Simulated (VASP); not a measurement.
Method: LDA (Ceperley-Alder, Perdew-Zunger), VASP's LDA PAW potentials (set 64) (plane waves; VASP 6.6.1).

Input for VASP

POSCAR:
```
Cs
1.0
 -1.8951300779   1.8951300779   1.8951300779
  1.8951300779  -1.8951300779   1.8951300779
  1.8951300779   1.8951300779  -1.8951300779
Cs
1
Direct
  0.0000000000   1.0000000000   0.0000000000
```

KPOINTS:
```
K-points
0
Gamma
14 14 14
0 0 0
```

**INCAR**
```
! general
SYSTEM  = Cs
PREC    = Accurate
ENCUT   = 500
LREAL   = .FALSE.
LASPH   = .TRUE.

! electronic loop
EDIFF   = 1E-6
NELM    = 100
ALGO    = Normal
LMAXMIX = 4

! smearing
ISMEAR  = 1
SIGMA   = 0.1

! ions
IBRION  = 2
NSW     = 40
ISIF    = 3
EDIFFG  = -0.02
PSTRESS = 200

! output
LWAVE   = .FALSE.
LCHARG  = .FALSE.
```

POTCAR, in this order: Cs_sv (LDA.64 set). Program: vasp_std.

The resulting files:

File OUTCAR:
```
 ion  position               nearest neighbor table
   1  0.000  0.000  0.000-
  LATTYP: Found a body centered cubic cell.
 ALAT       =     3.7902601558
 Subroutine PRICEL returns:
 Original cell was already a primitive cell.
 Subroutine GETGRP returns: Found 48 space group operations
The static configuration has the point symmetry O_h .
The dynamic configuration has the point symmetry O_h .
 Subroutine INISYM returns: Found 48 space group operations
 Subroutine IBZKPT returns following result:
 Found    104 irreducible k-points:

 Following reciprocal coordinates:
            Coordinates               Weight
  0.000000  0.000000  0.000000      1.000000
  0.071429  0.000000  0.000000     12.000000
  0.142857  0.000000  0.000000     12.000000
  0.214286  0.000000  0.000000     12.000000
  0.285714  0.000000  0.000000     12.000000
  0.357143  0.000000  0.000000     12.000000
  0.428571  0.000000  0.000000     12.000000
  0.500000  0.000000  0.000000      6.000000
  0.071429  0.071429  0.000000     24.000000
  0.142857  0.071429  0.000000     48.000000
  0.214286  0.071429  0.000000     48.000000
  0.285714  0.071429  0.000000     48.000000
  0.357143  0.071429  0.000000     48.000000
  0.428571  0.071429  0.000000     48.000000
  0.142857  0.142857  0.000000     24.000000
  0.214286  0.142857 -0.000000     48.000000
  0.285714  0.142857  0.000000     48.000000
  0.357143  0.142857  0.000000     48.000000
  0.428571  0.142857  0.000000     24.000000
  0.214286  0.214286  0.000000     24.000000
  0.285714  0.214286  0.000000     48.000000
  0.357143  0.214286  0.000000     48.000000
  0.285714  0.285714  0.000000     24.000000
  0.357143  0.285714  0.000000     24.000000
  0.071429  0.071429  0.071429      8.000000
  0.142857  0.071429  0.071429     24.000000
  0.214286  0.071429  0.071429     24.000000
  0.285714  0.071429  0.071429     24.000000
  0.357143  0.071429  0.071429     24.000000
  0.428571  0.071429  0.071429     12.000000
 -0.071429  0.071429  0.071429      6.000000
  0.142857  0.142857  0.071429     24.000000
  0.214286  0.142857  0.071429     48.000000
  0.285714  0.142857  0.071429     48.000000
  0.357143  0.142857  0.071429     48.000000
 -0.142857  0.142857  0.071429     24.000000
  0.214286  0.214286  0.071429     24.000000
  0.285714  0.214286  0.071429     48.000000
  0.357143  0.214286  0.071429     24.000000
 -0.214286  0.214286  0.071429     24.000000
   k-points           NKPTS =    104   k-points in BZ     NKDIM =    104   number of bands    NBANDS=      8
   number of dos      NEDOS =    301   number of ions     NIONS =      1
   total plane-waves  NPLWV =  13824
   dimension x,y,z NGX =    24 NGY =   24 NGZ =   24
   dimension x,y,z NGXF=    48 NGYF=   48 NGZF=   48
   ions per type =               1
   PREC   = accura    normal or accurate (medium, high low for compatibility)
   ISTART =      0    job   : 0-new  1-cont  2-samecut
   ICHARG =      2    charge: 1-file 2-atom 10-const
   ISPIN  =      1    spin polarized calculation?
   LNONCOLLINEAR =      F non collinear calculations
   LSORBIT =      F    spin-orbit coupling
   INIWAV =      1    electr: 0-lowe 1-rand  2-diag
   ENCUT  =  500.0 eV  36.75 Ry    6.06 a.u.   5.98  5.98  5.98*2*pi/ulx,y,z
   NELM   =    100;   NELMIN=  2; NELMDL= -5     # of ELM steps
   EDIFF  = 0.1E-05   stopping-criterion for ELM
   LREAL  =      F    real-space projection
   NLSPLINE    = F    spline interpolate recip. space projectors
   LMAXMIX     =    4 max onsite mixed and CHGCAR
   VOSKOWN=      0    Vosko Wilk Nusair interpolation
...
```

OSZICAR:
```
       N       E                     dE             d eps       ncg     rms          rms(c)
DAV:   1     0.397767724669E+02    0.39777E+02   -0.45353E+03  1664   0.954E+02
DAV:   2     0.115236954049E+01   -0.38624E+02   -0.38053E+02  2296   0.139E+02
DAV:   3     0.264949390059E+00   -0.88742E+00   -0.88399E+00  1960   0.252E+01
DAV:   4     0.262448839766E+00   -0.25006E-02   -0.24949E-02  2744   0.128E+00
DAV:   5     0.262443183466E+00   -0.56563E-05   -0.56546E-05  1976   0.209E-02    0.134E+00
DAV:   6     0.347551317900E+00    0.85108E-01   -0.10158E-01  1808   0.198E+00    0.636E-01
DAV:   7     0.375293636493E+00    0.27742E-01   -0.80490E-02  2008   0.178E+00    0.143E-01
DAV:   8     0.376038046131E+00    0.74441E-03   -0.44446E-04  2192   0.215E-01    0.225E-02
DAV:   9     0.376036989046E+00   -0.10571E-05   -0.31136E-06  2272   0.163E-02    0.903E-03
DAV:  10     0.376038070182E+00    0.10811E-05   -0.37467E-07  1672   0.790E-03    0.383E-04
DAV:  11     0.376038069538E+00   -0.64392E-09   -0.12265E-08  1144   0.104E-03
   1 F= 0.37746101E+01 E0= 0.37744583E+01  d E =0.377461E+01
       N       E                     dE             d eps       ncg     rms          rms(c)
DAV:   1     0.386203717271E+00    0.10166E-01   -0.10880E-02  1664   0.696E-01    0.931E-02
DAV:   2     0.386572727721E+00    0.36901E-03   -0.50621E-04  1760   0.153E-01    0.429E-02
DAV:   3     0.386676396666E+00    0.10367E-03   -0.37720E-04  1856   0.124E-01    0.831E-03
DAV:   4     0.386677360854E+00    0.96419E-06   -0.98034E-07  1712   0.994E-03
   2 F= 0.37746233E+01 E0= 0.37744732E+01  d E =0.131811E-04
       N       E                     dE             d eps       ncg     rms          rms(c)
DAV:   1     0.380288522143E+00   -0.63879E-02   -0.36984E-03  1680   0.405E-01    0.546E-02
DAV:   2     0.380414958831E+00    0.12644E-03   -0.17375E-04  1760   0.896E-02    0.251E-02
DAV:   3     0.380450440437E+00    0.35482E-04   -0.12871E-04  1832   0.725E-02    0.463E-03
DAV:   4     0.380450781783E+00    0.34135E-06   -0.34789E-07  1136   0.593E-03
   3 F= 0.37745959E+01 E0= 0.37744444E+01  d E =-.141620E-04
```

### OUTCAR
```
------------------------ aborting loop because EDIFF is reached ----------------------------------------
  FORCE on cell =-STRESS in cart. coord.  units (eV):
  Direction    XX          YY          ZZ          XY          YZ          ZX
  --------------------------------------------------------------------------------------
  Total        3.3941336      3.3941336      3.3941336     -0.0000000      0.0000000      0.0000000
  in kB      199.9993208    199.9993208    199.9993208     -0.0000000      0.0000000      0.0000000
  external PRESSURE =      -0.0006792 kB  Pullay stress =     200.0000000 kB
  volume of cell :       27.19
      direct lattice vectors                 reciprocal lattice vectors
    -1.894306875  1.894306875  1.894306875     0.000000000  0.263948786  0.263948786
     1.894306875 -1.894306875  1.894306875     0.263948786  0.000000000  0.263948786
     1.894306875  1.894306875 -1.894306875     0.263948786  0.263948786  0.000000000
 POSITION                                       TOTAL-FORCE (eV/Angst)
 -----------------------------------------------------------------------------------
      0.00000      0.00000      0.00000        -0.000000     -0.000000      0.000000
 -----------------------------------------------------------------------------------
    total drift:                                0.000000      0.000000     -0.000000
  FREE ENERGIE OF THE ION-ELECTRON SYSTEM (eV)
  ---------------------------------------------------
  free  energy   TOTEN  =         0.3804507818 eV

  energy  without entropy=        0.3799963138  energy(sigma->0) =        0.38029929
  enthalpy is  TOTEN    =         3.7745959296 eV   P V=        3.3941451478

 reached required accuracy - stopping structural energy minimisation
```
(Selected blocks of OUTCAR.)

### CONTCAR
```
Cs
   1.00000000000000
    -1.8943068745325800    1.8943068745325800    1.8943068745325800
     1.8943068745325800   -1.8943068745325800    1.8943068745325800
     1.8943068745325800    1.8943068745325800   -1.8943068745325800
  Cs
     1
Direct
     0.0000000000000000    0.0000000000000000    0.0000000000000000
```

The crystal is Cs in the bcc structure. This run relaxes it under an external pressure of 20 GPa, where bcc is hypothetical: real caesium turns into other phases at much lower pressure. Symmetry was kept, so distortions that lower it aren't found.
